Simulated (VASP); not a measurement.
# TiAs (I4/mmm) in VASP: single point with PBE+U

Aim: the single point of TiAs with PBE+U.

All numbers are computed with VASP 6.6.1; they aren't measurements. Logs are shortened: lines on timing, memory, paths and dates and some standing lists are left out, and cuts for length are marked.

## 1. The cell of the first run

Symmetry: I4/mmm, No. 139, tetragonal system. Conventional cell: a = 3.922 Å, b = 3.922 Å, c = 5.299 Å, α = 90.00°, β = 90.00°, γ = 90.00°. Within 3.5 Å of Ti (site symmetry 4/mmm) lie 6 As at 2.65 to 2.77 Å. As (site symmetry 4/mmm) has 6 Ti at 2.65 to 2.77 Å within 3.5 Å.

## 2. Single point, PBE+U, collinear spin

Input file INCAR:

```
PREC = Accurate
ENCUT = 500
EDIFF = 1E-6
ISMEAR = 0
SIGMA = 0.0145
LREAL = F
LASPH = T
NELM = 200
ALGO = Normal
ISIF = 2
LWAVE = F
LCHARG = F
ISPIN = 2
MAGMOM = 1 0
LORBIT = 11
LMAXMIX = 4
LDAU = T
LDAUTYPE = 2
LDAUL = 2 -1
LDAUU = 4.53 0
LDAUJ = 0 0
LDAUPRINT = 1
GGA = PE
NBANDS = 20
ISYM = 0
GGA_COMPAT = F
```

Input file KPOINTS:

```
regular mesh
0
Gamma
  7 7 7
```

Input file POSCAR:

```
TiAs
1.0
   -0.4866172185      3.2600532068      1.9611204367
    3.2600495602     -0.4866118609      1.9611150791
    2.7734358188      2.7734341077      0.0000018805
Ti As
1 1
Direct
   -0.1251301104     -0.1244712158      0.1249678862
    0.3748703886      0.3755291561      0.1249685570
```

Potentials or basis: VASP PAW PBE potentials, release 64 (Ti_sv, As).

Started as:

```bash
> cat potpaw_PBE.64/Ti_sv/POTCAR potpaw_PBE.64/As/POTCAR > POTCAR
> mpirun -np 1 vasp_std > vasp.out
```

OUTCAR:

```text
PREC = Accurate
   ENCUT = 500
   EDIFF = 1E-6
   ISMEAR = 0
   LREAL = F
   LASPH = T
   NELM = 200
   ISIF = 2
   ISPIN = 2
   LORBIT = 11
   GGA = PE
   ISYM = 0

 ion  position               nearest neighbor table
   1  0.875  0.876  0.125-   2 2.65   2 2.65   2 2.77   2 2.77   2 2.77   2 2.77
   2  0.375  0.376  0.125-   1 2.65   1 2.65   1 2.77   1 2.77   1 2.77   1 2.77

IMPORTANT INFORMATION: All symmetrisations will be switched off!
NOSYMM: (Re-)initialisation of all symmetry stuff for point group C_1.

----------------------------------------------------------------------------------------

                                     Primitive cell

  volume of cell :      40.7565

  direct lattice vectors                    reciprocal lattice vectors
    -0.486617219  3.260053207  1.961120437    -0.133451847  0.133451756  0.254956401
     3.260049560 -0.486611861  1.961115079     0.133452038 -0.133452294  0.254957130
     2.773435819  2.773434108  0.000001881     0.180281718  0.180282165 -0.254956938

  length of vectors
     3.835457808  3.835451289  3.922229339     0.317208973  0.317209866  0.360563721

  position of ions in fractional coordinates (direct lattice)
     0.874869890  0.875528784  0.124967886
     0.374870389  0.375529156  0.124968557

  ion indices of the primitive-cell ions
   primitive index   ion index
                 1           1
                 2           2

----------------------------------------------------------------------------------------

 KPOINTS: regular mesh

Automatic generation of k-mesh.
 Grid dimensions read from file:
 generate k-points for:    7    7    7

 Generating k-lattice:

  Cartesian coordinates                     Fractional coordinates (reciprocal lattice)
    -0.019064550  0.019064537  0.036422343     0.142857143  0.000000000  0.000000000
     0.019064577 -0.019064613  0.036422447     0.000000000  0.142857143  0.000000000
     0.025754531  0.025754595 -0.036422420    -0.000000000 -0.000000000  0.142857143

  Length of vectors
     0.045315568  0.045315695  0.051509103

  Shift w.r.t. Gamma in fractional coordinates (k-lattice)
     0.000000000  0.000000000  0.000000000

 Subroutine IBZKPT returns following result:
 ===========================================

 Found    172 irreducible k-points:

 Following reciprocal coordinates:
            Coordinates               Weight
  0.000000  0.000000  0.000000      1.000000
  0.142857 -0.000000  0.000000      2.000000
  0.142857 -0.000000  0.142857      2.000000
  0.000000 -0.142857  0.000000      2.000000
  0.000000 -0.142857 -0.142857      2.000000
  0.285714  0.000000  0.000000      2.000000
[... 16 lines left out ...]
 -0.142857 -0.428571  0.428571      2.000000
 -0.428571  0.142857  0.000000      2.000000
 [... further k-points ...]
   k-points           NKPTS =    172   k-points in BZ     NKDIM =    172   number of bands    NBANDS=     20
   number of dos      NEDOS =    301   number of ions     NIONS =      2
   total plane-waves  NPLWV =  23520
   dimension x,y,z NGX =    28 NGY =   28 NGZ =   30
   dimension x,y,z NGXF=    56 NGYF=   56 NGZF=   60
   ions per type =               1   1
   NGX,Y,Z   is equivalent  to a cutoff of  12.14, 12.14, 12.72 a.u.
   NGXF,Y,Z  is equivalent  to a cutoff of  24.27, 24.27, 25.43 a.u.
 SYSTEM =  unknown system
   PREC   = accura    normal or accurate (medium, high low for compatibility)
   ISTART =      0    job   : 0-new  1-cont  2-samecut
   ICHARG =      2    charge: 1-file 2-atom 10-const
   ISPIN  =      2    spin polarized calculation?
   LNONCOLLINEAR =      F non collinear calculations
   LSORBIT =      F    spin-orbit coupling
   LASPH  =      T    aspherical Exc in radial PAW
   ENCUT  =  500.0 eV  36.75 Ry    6.06 a.u.   6.99  6.99  7.15*2*pi/ulx,y,z
   NELM   =    200;   NELMIN=  2; NELMDL= -5     # of ELM steps
   EDIFF  = 0.1E-05   stopping-criterion for ELM
   LREAL  =      F    real-space projection
   EDIFFG = 0.1E-04   stopping-criterion for IOM
   NSW    =      0    number of steps for IOM
   IBRION =     -1    ionic relax: 0-MD 1-quasi-New 2-CG
   NFREE  =      0    steps in history (QN), initial steepest desc. (CG)
   ISIF   =      2    stress and relaxation
   ISYM   =      0    0-nonsym 1-usesym 2-fastsym
   POTIM  = 0.5000    time-step for ionic-motion
   TEBEG  =    0.0;   TEEND  =   0.0 temperature during run
   PSTRESS=    0.0 pullay stress
   NELECT =      17.0000    total number of electrons
   NUPDOWN=      -1.0000    fix difference up-down
   EMIN   =  10.00;   EMAX   =-10.00  energy-range for DOS
   EFERMI =   0.00;   METHOD = LEGACY
   ISMEAR =     0;   SIGMA  =   0.01  broadening in eV -4-tet -1-fermi 0-gaus
   EFERMI_NEDOS =   21; number of points for ismear=-14 and -15
   IALGO  =     38    algorithm
   IMIX   =      4    mixing-type and parameters
     AMIX     =   0.40;   BMIX     =  1.00
     AMIX_MAG =   1.60;   BMIX_MAG =  1.00
  volume/ion in A,a.u.               =      20.38       137.52
  Fermi-wavevector in a.u.,A,eV,Ry     =   1.223186  2.311485 20.356803  1.496183
  Thomas-Fermi vector in A             =   2.358305
   LORBIT       =     11    0 simple, 1 ext, 2 COOP (PROOUT), +10 PAW based schemes
 LDA+U is selected, type is set to LDAUTYPE =  2
   angular momentum for each species LDAUL =     2   -1
   U (eV)           for each species LDAUU =   4.5  0.0
   J (eV)           for each species LDAUJ =   0.0  0.0
   GGA     = PE    functional components
   LHFCALC =     F    Hartree Fock is set to
   AEXX    =    0.0000 exact exchange contribution
   IVDW    =     0    specifies the selected vdW correction
   LEPSILON=     F    determine dielectric tensor
   LRPA    =     F    only Hartree local field effects (RPA)
 spin polarized calculation
 Gauss-broadening in eV      SIGMA  =   0.01
  energy-cutoff  :      500.00
  volume of cell :       40.76
 maximum number of plane-waves:      1050
   NGX = 13   NGY = 13   NGZ = 15

atom =   1  type =  1  l = 2

 onsite density matrix

spin component  1

  0.2689 -0.0001  0.0310  0.0000 -0.0014
 -0.0001  0.2442 -0.0001  0.0250 -0.0002
  0.0310 -0.0001  0.2232  0.0006  0.0016
  0.0000  0.0250  0.0006  0.2451 -0.0004
 -0.0014 -0.0002  0.0016 -0.0004  0.2181

spin component  2

  0.1497  0.0002  0.0512 -0.0001  0.0004
  0.0002  0.1067 -0.0001  0.0387  0.0002
  0.0512 -0.0001  0.0916  0.0000 -0.0003
 -0.0001  0.0387  0.0000  0.1067 -0.0002
  0.0004  0.0002 -0.0003 -0.0002  0.0680

 occupancies and eigenvectors

  o =  0.0618  v =  0.0000  0.0000  0.0000  0.0000  0.0000 -0.5019  0.0157  0.8620 -0.0139  0.0676      0.0000  0.0000  0.0000  0.0000  0.0000  0.0000  0.0000  0.0000  0.0000  0.0000
  o =  0.0677  v =  0.0000  0.0000  0.0000  0.0000  0.0000  0.0163 -0.4944 -0.0295  0.4952  0.7136      0.0000  0.0000  0.0000  0.0000  0.0000  0.0000  0.0000  0.0000  0.0000  0.0000
  o =  0.0683  v =  0.0000  0.0000  0.0000  0.0000  0.0000  0.0297  0.5048 -0.0548 -0.5051  0.6973      0.0000  0.0000  0.0000  0.0000  0.0000  0.0000  0.0000  0.0000  0.0000  0.0000
  o =  0.1454  v =  0.0000  0.0000  0.0000  0.0000  0.0000  0.0002 -0.7075  0.0016 -0.7067  0.0004      0.0000  0.0000  0.0000  0.0000  0.0000  0.0000  0.0000  0.0000  0.0000  0.0000
  o =  0.1795  v =  0.0000  0.0000  0.0000  0.0000  0.0000 -0.8643 -0.0013 -0.5030 -0.0001 -0.0018      0.0000  0.0000  0.0000  0.0000  0.0000  0.0000  0.0000  0.0000  0.0000  0.0000
  o =  0.2072  v = -0.4437  0.0167  0.8758 -0.0259 -0.1876  0.0000  0.0000  0.0000  0.0000  0.0000      0.0000  0.0000  0.0000  0.0000  0.0000  0.0000  0.0000  0.0000  0.0000  0.0000
  o =  0.2185  v =  0.0781  0.0148 -0.1717 -0.0234 -0.9817  0.0000  0.0000  0.0000  0.0000  0.0000      0.0000  0.0000  0.0000  0.0000  0.0000  0.0000  0.0000  0.0000  0.0000  0.0000
  o =  0.2196  v =  0.0152  0.7133 -0.0197 -0.6997  0.0321  0.0000  0.0000  0.0000  0.0000  0.0000      0.0000  0.0000  0.0000  0.0000  0.0000  0.0000  0.0000  0.0000  0.0000  0.0000
  o =  0.2696  v =  0.0094 -0.7005 -0.0014 -0.7135  0.0075  0.0000  0.0000  0.0000  0.0000  0.0000      0.0000  0.0000  0.0000  0.0000  0.0000  0.0000  0.0000  0.0000  0.0000  0.0000
  o =  0.2846  v = -0.8926 -0.0022 -0.4508 -0.0086  0.0080  0.0000  0.0000  0.0000  0.0000  0.0000      0.0000  0.0000  0.0000  0.0000  0.0000  0.0000  0.0000  0.0000  0.0000  0.0000

 number of electron      16.9999998 magnetization       0.6947627

 Free energy of the ion-electron system (eV)
  ---------------------------------------------------
  ext. energy  EPLUGINS =         0.00000000
  ---------------------------------------------------
  free energy    TOTEN  =       -10.61958102 eV

  energy without entropy =      -10.61922633  energy(sigma->0) =      -10.61940368

 E-fermi :   6.8567     XC(G=0): -10.4861

 val. band max:        6.8560352096   @ k =   0.4286   0.4286  -0.2857
 cond. band min:       6.8582695133   @ k =   0.2857   0.4286  -0.4286
 fundamental gap:      0.0022343036
 Fermi energy:         6.8567383606

 spin component 1

 k-point     1 :       0.0000    0.0000    0.0000
  band No.  band energies     occupation
      1     -52.6233      1.00000
      2     -28.8248      1.00000
      3     -28.8217      1.00000
      4     -28.7744      1.00000
      5      -5.6668      1.00000
      6       6.1331      1.00000
[... 12 lines left out ...]
     19      18.5238      0.00000
[... 513 lines left out ...]
      4     -28.7891      1.00000
      5      -4.1637      1.00000
      6       1.6616      1.00000
[... 12 lines left out ...]
     19      20.0600      0.00000
     20      20.5906      0.00000

 [... further k-points ...]

 spin component 2

 k-point     1 :       0.0000    0.0000    0.0000
  band No.  band energies     occupation
      1     -51.9315      1.00000
      2     -28.1312      1.00000
      3     -28.1182      1.00000
      4     -28.0916      1.00000
      5      -5.6969      1.00000
      6       6.8702      0.09484
[... 12 lines left out ...]
     19      18.9273      0.00000
[... 513 lines left out ...]
      4     -28.1062      1.00000
      5      -4.2372      1.00000
      6       1.8077      1.00000
[... 12 lines left out ...]
     19      20.2118      0.00000
     20      20.6802      0.00000

 [... further k-points ...]
[... 5 lines left out ...]
  --------------------------------------------------------------------------------------
  -------------------------------------------------------------------------------------
  Total       -1.2747551     -1.2895320     -2.0469619     -0.7227838     -0.0003018     -0.0026285
  in kB      -50.1119073    -50.6928017    -80.4681325    -28.4133596     -0.0118621     -0.1033277
  external PRESSURE =     -60.4242805 kB  Pullay stress =       0.0000000 kB

 VOLUME and BASIS-vectors are now :
 -----------------------------------------------------------------------------
  energy-cutoff  :      500.00
  volume of cell :       40.76
      direct lattice vectors                 reciprocal lattice vectors
    -0.486617219  3.260053207  1.961120437    -0.133451847  0.133451756  0.254956401
     3.260049560 -0.486611861  1.961115079     0.133452038 -0.133452294  0.254957130
     2.773435819  2.773434108  0.000001881     0.180281718  0.180282165 -0.254956938

 POSITION                                       TOTAL-FORCE (eV/Angst)
 -----------------------------------------------------------------------------------
      2.77513      2.77267      3.43274         0.000016      0.000007      0.000005
      1.38842      1.38595      1.47162        -0.000016     -0.000007     -0.000005
 -----------------------------------------------------------------------------------
    total drift:                                0.000012     -0.000000     -0.000007

  FREE ENERGIE OF THE ION-ELECTRON SYSTEM (eV)
  ---------------------------------------------------
  free  energy   TOTEN  =       -10.6195810237 eV

  energy  without entropy=      -10.6192263284  energy(sigma->0) =      -10.61940368

 total charge

# of ion       s       p       d       tot
------------------------------------------
    1        2.152   6.088   1.719   9.959
    2        1.201   1.607   0.031   2.839
--------------------------------------------------
tot          3.353   7.695   1.750  12.798

 magnetization (x)

# of ion       s       p       d       tot
------------------------------------------
    1        0.006   0.001   0.708   0.715
    2       -0.008  -0.087   0.009  -0.086
--------------------------------------------------
tot         -0.003  -0.086   0.718   0.629
```

It took 12 min on 1 thread of Oxide Virtual Turin-like, shared host; peak memory 0.3 GiB.

Results:

| Property | Result |
| --- | --- |
| Free energy | -10.6196 eV |
| Pressure | -6.0 GPa |
| Net moment | 0.69 μB per cell |
| Site moments | Ti +0.71; As -0.09 μB |
| Valence electrons inside the program's atomic spheres | Ti 9.96; As 2.84 |

Stress tensor (GPa, compression positive):
```
-5.01 -2.84 -0.01
-2.84 -5.07  0.00
-0.01  0.00 -8.05
```

Levels at points of the mesh, in eV from the Fermi level:
Spin up:
```tsv
k point	band 7	band 8	band 9	band 10	band 11	band 12
(0.00, 0.00, 0.00)	-0.71	-0.58	-0.54	-0.47	0.09	0.18
```
Spin down:
| k point | band 6 | band 7 | band 8 | band 9 | band 10 | band 11 |
| --- | --- | --- | --- | --- | --- | --- |
| (0.00, 0.00, 0.00) | 0.01 | 0.08 | 0.08 | 0.35 | 0.35 | 0.35 |

Eigenvalues of the final occupation matrices:
```
    site  spin  trace               eigenvalues
site 1 d     1   1.20  0.21 0.22 0.22 0.27 0.28
site 1 d     2   0.52  0.06 0.07 0.07 0.15 0.18
```

Caveat: the cell stands under tension; the U is typed as a test and isn't derived for this compound.
